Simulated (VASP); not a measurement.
Input:

```
CELL_PARAMETERS angstrom
      1.89175    -3.27660     0.00000
      1.89175     3.27660     0.00000
      0.00000     0.00000     6.19996
ATOMIC_POSITIONS crystal
  Zn 0.66667 0.33333 0.50018
  Zn 0.33333 0.66667 0.00018
  S  0.66667 0.33333 0.87482
  S  0.33715 0.66285 0.37482
```

All values below come from PBEsol GGA, VASP's PBE PAW potentials (set 64) (plane waves; VASP 6.6.1). Numerical set-up: 480 eV cut-off, 6×6×4 Γ-centred mesh, Gaussian smearing of 0.050 eV, potentials Zn S.

**Question.** Which forces act on the atoms, in eV/Å?

**Answer.** 
| atom | Fx | Fy | Fz |
|---|---|---|---|
| Zn1 | 0.000 | -0.158 | 0.012 |
| Zn2 | 0.000 | -0.007 | 0.009 |
| S3 | 0.000 | -0.014 | -0.008 |
| S4 | 0.000 | 0.179 | -0.013 |

**Question.** Give the stress tensor in GPa (positive for a compressed cell).

**Answer.** 
```
-0.15   0.00   0.00
 0.00   0.55  -0.21
 0.00  -0.21   0.27
```
The pressure is its mean diagonal, 0.22 GPa.

The compound is ZnS in the wurtzite structure, the high-temperature form. This cell was strained or had an atom moved on purpose.
